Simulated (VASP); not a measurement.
Computed with PBE GGA, VASP's PBE PAW potentials (set 64) (plane waves; VASP).

Input for VASP

### KPOINTS
```
Automatic mesh
0
Gamma
4 3 1
0 0 0
```

File POSCAR:
```
BaTe(110) slab
1
    5.0125986597     0.0000000000     0.0000000000
    0.0000000000     7.0888856780     0.0000000000
    0.0000000000     0.0000000000    25.2156676421
Ba Te
4 4
Direct
  0.0000000000   0.0000000000   0.3593381419
  0.5000000000   0.5000000000   0.4441727397
  0.0000000000   0.0000000000   0.5558272603
  0.5000000000   0.5000000000   0.6406618581
  0.5000000000   0.0000000000   0.4491731723
  0.0000000000   0.5000000000   0.3516452267
  0.5000000000   0.0000000000   0.6483547733
  0.0000000000   0.5000000000   0.5508268277
```

### INCAR
```
LDIPOL = T
ENCUT = 400   # plane-wave cut-off (eV)
DIPOL = 0.5 0.5 0.5
LASPH = T
LMAXMIX = 4
LVHAR = T
ISMEAR = 0
IDIPOL = 3
ALGO = Normal   # blocked Davidson
PREC = Normal
LCHARG = F
NELM = 100   # most electronic steps
NELMIN = 4
SIGMA = 0.05   # width (eV)
GGA = PE   # PBE
LORBIT = 11   # lm-projected
LREAL = F   # projection in real space or not
LWAVE = F
SYSTEM = BaTe(110) slab
EDIFF = 1E-6   # SCF stop (eV)
```

POTCAR, in this order: Ba_sv Te (PBE.64 set). Program: vasp_std. Read from the step before: WAVECAR.

The resulting files:

**OUTCAR**
```
 ion  position               nearest neighbor table
   1  0.000  0.000  0.359-   5 3.38   5 3.38   6 3.55   6 3.55
   2  0.500  0.500  0.444-   6 3.42   6 3.42   5 3.55   5 3.55   8 3.68   8 3.68
   3  0.000  0.000  0.556-   7 3.42   7 3.42   8 3.55   8 3.55   5 3.68   5 3.68
   4  0.500  0.500  0.641-   8 3.38   8 3.38   7 3.55   7 3.55
   5  0.500  0.000  0.449-   1 3.38   1 3.38   2 3.55   2 3.55   3 3.68   3 3.68
   6  0.000  0.500  0.352-   2 3.42   2 3.42   1 3.55   1 3.55
   7  0.500  0.000  0.648-   3 3.42   3 3.42   4 3.55   4 3.55
   8  0.000  0.500  0.551-   4 3.38   4 3.38   3 3.55   3 3.55   2 3.68   2 3.68
  LATTYP: Found a simple orthorhombic cell.
 ALAT       =     5.0125986597
 B/A-ratio  =     1.4142136962
 C/A-ratio  =     5.0304581224
 Subroutine PRICEL returns:
 Original cell was already a primitive cell.
 Subroutine GETGRP returns: Found  8 space group operations
The static configuration has the point symmetry C_2v.
 The point group associated with its full space group is D_2h.
The dynamic configuration has the point symmetry C_2v.
 Subroutine INISYM returns: Found  8 space group operations
 Subroutine IBZKPT returns following result:
 Found      6 irreducible k-points:

 Following reciprocal coordinates:
            Coordinates               Weight
  0.000000  0.000000  0.000000      1.000000
  0.250000  0.000000  0.000000      2.000000
  0.500000  0.000000  0.000000      1.000000
  0.000000  0.333333  0.000000      2.000000
  0.250000  0.333333  0.000000      4.000000
  0.500000  0.333333  0.000000      2.000000
   k-points           NKPTS =      6   k-points in BZ     NKDIM =      6   number of bands    NBANDS=     38
   number of dos      NEDOS =    301   number of ions     NIONS =      8
   total plane-waves  NPLWV = 127008
   dimension x,y,z NGX =    28 NGY =   36 NGZ =  126
   dimension x,y,z NGXF=    56 NGYF=   72 NGZF=  252
   ions per type =               4   4
   PREC   = normal    normal or accurate (medium, high low for compatibility)
   ISTART =      1    job   : 0-new  1-cont  2-samecut
   ICHARG =      0    charge: 1-file 2-atom 10-const
   ISPIN  =      1    spin polarized calculation?
   LNONCOLLINEAR =      F non collinear calculations
   LSORBIT =      F    spin-orbit coupling
   INIWAV =      1    electr: 0-lowe 1-rand  2-diag
   ENCUT  =  400.0 eV  29.40 Ry    5.42 a.u.   8.17 11.56 41.12*2*pi/ulx,y,z
   NELM   =    100;   NELMIN=  4; NELMDL=  0     # of ELM steps
   EDIFF  = 0.1E-05   stopping-criterion for ELM
   LREAL  =      F    real-space projection
   NLSPLINE    = F    spline interpolate recip. space projectors
   LMAXMIX     =    4 max onsite mixed and CHGCAR
   VOSKOWN=      0    Vosko Wilk Nusair interpolation
   EDIFFG = 0.1E-04   stopping-criterion for IOM
   NSW    =      0    number of steps for IOM
   NBLOCK =      1;   KBLOCK =      1    inner block; outer block
   IBRION =     -1    ionic relax: 0-MD 1-quasi-New 2-CG
   NFREE  =      0    steps in history (QN), initial steepest desc. (CG)
   ISIF   =      2    stress and relaxation
   ISYM   =      2    0-nonsym 1-usesym 2-fastsym
   TEIN   =    0.0    initial temperature
   TEBEG  =    0.0;   TEEND  =   0.0 temperature during run
   SMASS  =  -3.00    Nose mass-parameter (am)
   PSTRESS=    0.0 pullay stress
   NELECT =      64.0000    total number of electrons
   EFERMI =   0.00;   METHOD = LEGACY
   ISMEAR =     0;   SIGMA  =   0.05  broadening in eV -4-tet -1-fermi 0-gaus
   IALGO  =     38    algorithm
   LDIAG  =      T    sub-space diagonalisation (order eigenvalues)
   IMIX   =      4    mixing-type and parameters
     AMIX     =   0.40;   BMIX     =  1.00
     AMIX_MAG =   1.60;   BMIX_MAG =  1.00
     AMIN     =   0.10
   GGA     = PE    functional components
   VOSKOWN =     0    Vosko Wilk Nusair interpolation
   LHFCALC =     F    Hartree Fock is set to
   LHFONE  =     F    Hartree Fock one center treatment
...
```

File OSZICAR:
```
       N       E                     dE             d eps       ncg     rms          rms(c)
DAV:   1    -0.323820161006E+02   -0.32382E+02   -0.39251E-06   368   0.244E-03    0.490E-04
DAV:   2    -0.323820161079E+02   -0.73123E-08   -0.11800E-07   330   0.762E-04    0.177E-04
DAV:   3    -0.323820161079E+02   -0.34106E-10   -0.28131E-08   288   0.401E-04    0.196E-04
DAV:   4    -0.323820161042E+02    0.37130E-08   -0.14553E-08   318   0.316E-04
   1 F= -.32382016E+02 E0= -.32382016E+02  d E =-.211041E-10
```

### OUTCAR
```
------------------------ aborting loop because EDIFF is reached ----------------------------------------
  FORCE on cell =-STRESS in cart. coord.  units (eV):
  Direction    XX          YY          ZZ          XY          YZ          ZX
  --------------------------------------------------------------------------------------
  Total        2.2279336     -4.4869203      0.0354669      0.0000000      0.0000000      0.0000000
  in kB        3.9838360     -8.0231989      0.0634195      0.0000000      0.0000000      0.0000000
  external PRESSURE =      -1.3253144 kB  Pullay stress =       0.0000000 kB
  volume of cell :      896.01
      direct lattice vectors                 reciprocal lattice vectors
     5.012598660  0.000000000  0.000000000     0.199497320  0.000000000  0.000000000
     0.000000000  7.088885678  0.000000000     0.000000000  0.141065895  0.000000000
     0.000000000  0.000000000 25.215667642     0.000000000  0.000000000  0.039657883
 POSITION                                       TOTAL-FORCE (eV/Angst)
 -----------------------------------------------------------------------------------
      0.00000      0.00000      9.06095         0.000000      0.000000      0.004797
      2.50630      3.54444     11.20011         0.000000      0.000000      0.012560
      0.00000      0.00000     14.01556         0.000000      0.000000     -0.012560
      2.50630      3.54444     16.15472         0.000000      0.000000     -0.004797
      2.50630      0.00000     11.32620         0.000000      0.000000      0.017153
      0.00000      3.54444      8.86697         0.000000      0.000000     -0.025447
      2.50630      0.00000     16.34870         0.000000      0.000000      0.025447
      0.00000      3.54444     13.88947         0.000000      0.000000     -0.017153
 -----------------------------------------------------------------------------------
    total drift:                               -0.000000      0.000000      0.000000
  FREE ENERGIE OF THE ION-ELECTRON SYSTEM (eV)
  ---------------------------------------------------
  free  energy   TOTEN  =       -32.3820161042 eV

  energy  without entropy=      -32.3820161042  energy(sigma->0) =      -32.38201610

 total charge

# of ion       s       p       d       tot
------------------------------------------
    1        2.011   5.593   0.268   7.871
    2        2.010   5.606   0.265   7.881
    3        2.010   5.606   0.265   7.881
    4        2.011   5.593   0.268   7.871
    5        1.342   2.120   0.004   3.466
    6        1.345   2.080   0.003   3.428
    7        1.345   2.080   0.003   3.428
    8        1.342   2.120   0.004   3.466
--------------------------------------------------
tot         13.415  30.798   1.078  45.291
```
(Selected blocks of OUTCAR.)

OUTCAR:
```
 val. band max:       -1.4977455732   @ k =   0.0000   0.0000   0.0000

 cond. band min:       0.1544533347   @ k =   0.5000   0.0000   0.0000


 Fermi energy:        -1.2825215717

 k-point     1 :       0.0000    0.0000    0.0000
  band No.  band energies     occupation
      1     -29.5126      2.00000
      2     -29.5126      2.00000
      3     -28.6790      2.00000
      4     -28.6743      2.00000
      5     -14.8431      2.00000
      6     -14.8420      2.00000
      7     -14.7184      2.00000
      8     -14.7177      2.00000
      9     -14.5957      2.00000
     10     -14.5941      2.00000
     11     -13.9837      2.00000
     12     -13.9814      2.00000
     13     -13.9432      2.00000
     14     -13.9202      2.00000
     15     -13.8470      2.00000
     16     -13.8228      2.00000
     17     -11.1918      2.00000
     18     -11.0839      2.00000
     19     -10.3365      2.00000
     20     -10.3131      2.00000
     21      -3.3294      2.00000
     22      -3.1670      2.00000
     23      -2.8923      2.00000
     24      -2.7476      2.00000
     25      -2.6309      2.00000
     26      -2.4393      2.00000
     27      -2.0100      2.00000
     28      -1.9855      2.00000
     29      -1.9496      2.00000
     30      -1.8112      2.00000
     31      -1.5768      2.00000
     32      -1.4977      2.00000
     33       0.3322      0.00000
     34       0.5006      0.00000
     35       0.9990      0.00000
     36       1.1691      0.00000
     37       1.2445      0.00000
     38       1.2545      0.00000

 k-point     2 :       0.2500    0.0000    0.0000
  band No.  band energies     occupation
      1     -29.5108      2.00000
      2     -29.5108      2.00000
      3     -28.6766      2.00000
      4     -28.6732      2.00000
      5     -14.8374      2.00000
      6     -14.8361      2.00000
      7     -14.7722      2.00000
      8     -14.7719      2.00000
      9     -14.5881      2.00000
     10     -14.5872      2.00000
...
```

Unless said otherwise, spin-orbit coupling is left out, though it shifts the bands of the heavy elements here.

The cell is a thin slab with vacuum, built from BaTe (rock salt): (110) face.
